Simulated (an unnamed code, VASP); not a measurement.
## One calculation of HfTeSe, two programs

Contents of INCAR:

```
SYSTEM = HfTeSe
PREC = Accurate
ENCUT = 520
EDIFF = 1E-7
ISMEAR = 0
SIGMA = 0.1
LREAL = .False.
LASPH = .True.
NELM = 80
ALGO = Fast
ISIF = 2
LWAVE = .False.
LCHARG = .False.
LDIPOL = .True.
IDIPOL = 3
DIPOL = 0.5 0.5 0.404
GGA = PE
IVDW = 12
NBANDS = 31
```

Contents of KPOINTS:

```
regular mesh
0
Gamma
  9 9 1
  0 0 0
```

The input POSCAR:

```
HfTeSe
1.0
    3.8233943580      0.0000000000      0.0000000000
   -1.9116971790      3.3111566427      0.0000000000
    0.0000000000      0.0000000000     24.2266992127
Hf Se Te
2 2 2
Direct
    0.0000000000      0.0000000000      0.2629295908
    0.0000000000      0.5000000000      0.5553074151
    0.3333333333      0.6666666667      0.3245737084
    0.3333333333      1.1666666667      0.6169515327
    0.6666666667      0.3333333333      0.1857454852
    0.6666666667      0.8333333333      0.4781233095
```

Input for the unnamed code:

```yaml
crystal:
  lattice:
    - [3.823394358, 0.0, 0.0]
    - [-1.911697179, 3.3111566427, 0.0]
    - [0.0, 0.0, 24.2266992127]
  atoms:
    - { symbol: Hf, position: [0.0, 0.0, 0.2629295908] }
    - { symbol: Se, position: [0.3333333333, 0.6666666667, 0.3245737084] }
    - { symbol: Te, position: [0.6666666667, 0.3333333333, 0.1857454852] }
    - { symbol: Hf, position: [0.0, 0.5, 0.5553074151] }
    - { symbol: Se, position: [0.3333333333, 1.1666666667, 0.6169515327] }
    - { symbol: Te, position: [0.6666666667, 0.8333333333, 0.4781233095] }
basis:
  ecutwfc: 420
kpoints:
  mp_grid: { grid: [9, 9, 1] }
hamiltonian:
  xc: pbe
  dispersion: d3bj
scf:
  occupations: { method: gaussian, width: 0.1 }
output:
  forces: true
  eigenvalues: true
efield:
  axis: 3
  dipole_correction: true
  ramp_width: 0.04
```

Alike in both runs: task single point; functional PBE; dispersion D3(BJ); k mesh 9 × 9 × 1; occupations gaussian, width 0.1 eV; no spin polarisation.

|  | VASP | unnamed code |
| --- | --- | --- |
| version | VASP 6.6.1 | unnamed code |
| potentials or method | VASP PAW PBE potentials, release 64 (Hf_pv, Se, Te) | scalar-relativistic, plane waves, PAW |
| plane-wave cutoff (eV) | 520 | 420 |
| valence electrons in the cell | 44 | 116 |

```csv
,VASP,unnamed code,unnamed code less VASP
gap on the k mesh at the Fermi level (eV),none,none,-
rms of the force components (eV/Å),0.020,0.022,+0.0019
"work function, face that differs most (eV)",4.60,4.75,+0.149
```

A gap of «none» marks a metal or a gap that the smearing closes. The functional is the same, so the differences come from potentials, cutoffs and numerics. The two sets of potentials don't hold the same shells in valence.

Spin-orbit coupling is left out, which matters for the levels of Hf, Te.

Cost of the runs:

|  | unnamed code | VASP |
| --- | --- | --- |
| wall time | 44 s | not given |
| run on | 1 thread | 1 core |
| processor | Arm Neoverse V2 | Intel Xeon 6975P-C (Granite Rapids) |
| launch command | `dft run input.yaml --threads 1 --pin off --max-ram 3072MiB --backend cpu --events-out ev --progress --plain --runs-dir out` | `mpirun -np 1 vasp_std > vasp.out` |

Each run was timed once on a shared host, so it is rough. A run may also have computed things that aren't shown. The unnamed code was a development build.
